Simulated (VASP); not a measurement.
The input files of a VASP run:

KPOINTS:
```
Automatic mesh
0
Gamma
6 6 6
0 0 0
```

### POSCAR
```
GaAs
1
    0.0000000000     2.8250000000     2.8250000000
    2.8250000000     0.0000000000     2.8250000000
    2.8250000000     2.8250000000     0.0000000000
Ga As
1 1
Direct
  0.0000000000   0.0000000000   0.0000000000
  0.2500000000   0.2500000000   0.2500000000
```

### INCAR
```
SYSTEM = GaAs
PREC = Accurate
ENCUT = 400
EDIFF = 1E-6
NELM = 100
ALGO = Normal
LREAL = .FALSE.
LASPH = .TRUE.
ISMEAR = -1
SIGMA = 1.5
GGA = PE
LMAXMIX = 4
LWAVE = .FALSE.
LCHARG = .FALSE.
ISIF = 2
```

POTCAR, in this order: Ga_d As (PBE.64 set). Program: vasp_std.

Output of the run:

### standard output
```
 POSCAR found type information on POSCAR GaAs
 POSCAR found :  2 types and       2 ions
 Reading from existing POTCAR
 Reading from existing POTCAR
 LDA part: xc-table for (Slater+PW92), standard interpolation
 POSCAR, INCAR and KPOINTS ok, starting setup
 WAVECAR not read
 entering main loop
       N       E                     dE             d eps       ncg     rms          rms(c)
DAV:   1     0.710546056542E+02    0.71055E+02   -0.80506E+03   424   0.161E+03
DAV:   2    -0.509741337375E+01   -0.76152E+02   -0.74061E+02   451   0.295E+02
DAV:   3    -0.105207910418E+02   -0.54234E+01   -0.53450E+01   541   0.696E+01
DAV:   4    -0.105928731389E+02   -0.72082E-01   -0.71958E-01   449   0.903E+00
DAV:   5    -0.105944818088E+02   -0.16087E-02   -0.16061E-02   511   0.110E+00    0.290E+00
DAV:   6    -0.105314726337E+02    0.63009E-01   -0.12318E-01   656   0.741E+00    0.178E+00
DAV:   7    -0.105217422912E+02    0.97303E-02   -0.34043E-02   600   0.183E+00    0.475E-01
DAV:   8    -0.105212482648E+02    0.49403E-03   -0.46054E-03   481   0.106E+00    0.720E-02
DAV:   9    -0.105212951933E+02   -0.46929E-04   -0.54944E-04   517   0.301E-01    0.511E-02
DAV:  10    -0.105213015681E+02   -0.63747E-05   -0.37358E-05   603   0.542E-02    0.263E-02
DAV:  11    -0.105213092082E+02   -0.76401E-05   -0.19046E-05   446   0.338E-02    0.446E-03
DAV:  12    -0.105213097362E+02   -0.52802E-06   -0.18073E-06   338   0.101E-02

 -----------------------------------------------------------------------------
|                                                                             |
|           W    W    AA    RRRRR   N    N  II  N    N   GGGG   !!!           |
|           W    W   A  A   R    R  NN   N  II  NN   N  G    G  !!!           |
|           W    W  A    A  R    R  N N  N  II  N N  N  G       !!!           |
|           W WW W  AAAAAA  RRRRR   N  N N  II  N  N N  G  GGG   !            |
|           WW  WW  A    A  R   R   N   NN  II  N   NN  G    G                |
|           W    W  A    A  R    R  N    N  II  N    N   GGGG   !!!           |
|                                                                             |
|     Your highest band is occupied at some k-points! Unless you are          |
|     performing a calculation for an insulator or semiconductor, without     |
|     unoccupied bands, you have included TOO FEW BANDS!! Please increase     |
|     the parameter NBANDS in file INCAR to ensure that the highest band      |
|     is unoccupied at all k-points. It is always recommended to include      |
|     a few unoccupied bands to accelerate the convergence of                 |
|     molecular-dynamics runs (even for insulators or semiconductors),        |
|     since the presence of unoccupied bands improves wavefunction            |
|     prediction and helps to suppress 'band-crossings'.                      |
|                                                                             |
 -----------------------------------------------------------------------------

   1 F= -.10521310E+02 E0= -.76469526E+01  d E =-.574871E+01
```

### OUTCAR
```
------------------------ aborting loop because EDIFF is reached ----------------------------------------
  FORCE on cell =-STRESS in cart. coord.  units (eV):
  Direction    XX          YY          ZZ          XY          YZ          ZX
  --------------------------------------------------------------------------------------
  Total        3.6632646      3.6632646      3.6632646     -0.0000000     -0.0000000     -0.0000000
  in kB      130.1647905    130.1647905    130.1647905     -0.0000000     -0.0000000     -0.0000000
  external PRESSURE =     130.1647905 kB  Pullay stress =       0.0000000 kB
  volume of cell :       45.09
      direct lattice vectors                 reciprocal lattice vectors
     0.000000000  2.825000000  2.825000000    -0.176991150  0.176991150  0.176991150
     2.825000000  0.000000000  2.825000000     0.176991150 -0.176991150  0.176991150
     2.825000000  2.825000000  0.000000000     0.176991150  0.176991150 -0.176991150
  FREE ENERGIE OF THE ION-ELECTRON SYSTEM (eV)
  ---------------------------------------------------
  free  energy   TOTEN  =       -10.5213097362 eV

  energy  without entropy=       -4.7725954267  energy(sigma->0) =       -7.64695258
```
(Selected blocks of OUTCAR.)

Task: Read input and log: which fault does this run have?
A. molecular dynamics (IBRION = 0) was asked for without POTIM
B. POTCAR lists the elements in another order than POSCAR
C. SIGMA is far too large
D. selective dynamics freezes every atom

Result: C, SIGMA is far too large. The run ends without an error. Against the sound run, the energy per atom (σ→0) increases by 0.288 eV/atom; the pressure increases by 9.62 GPa; the band gap increases by 0.05 eV.

To mend it, set ISMEAR = 0, set SIGMA = 0.05.

The mended run (PBE GGA, plane waves, VASP's PBE PAW potentials (set 64)) converges, and its OSZICAR ends with
```
   1 F= -.82238594E+01 E0= -.82238594E+01  d E =-.140983E-10
```

The compound is GaAs in the zinc blende structure. The cell was not relaxed at this level. In the faulty run VASP warned that the highest band is occupied. This comes from the large smearing: the mended run has the same number of bands and gives no such warning.
